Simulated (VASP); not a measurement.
Given:

```
HfC
1.0
    0.00000     2.27717     2.32365
    2.32365     0.00000     2.32365
    2.32365     2.27717     0.00000
Hf C
1 1
Direct
  0.00000   0.00000   0.00000
  0.50000   0.50000   0.50000
```

The numbers are results of PBE GGA, VASP's PBE PAW potentials (set 64) (plane waves; VASP 6.6.1), not measurements. Run with 600 eV cut-off, 12×12×12 Γ-centred mesh, first-order Methfessel-Paxton smearing of 0.10 eV, potentials Hf_pv C.

Task: Give the stress tensor in GPa (positive for a compressed cell).

Result: 
```
 2.12   0.00   0.00
 0.00  11.26   0.00
 0.00   0.00   2.12
```
The pressure is its mean diagonal, 5.16 GPa.

The compound is HfC in the rock salt structure. This cell was strained or had an atom moved on purpose.
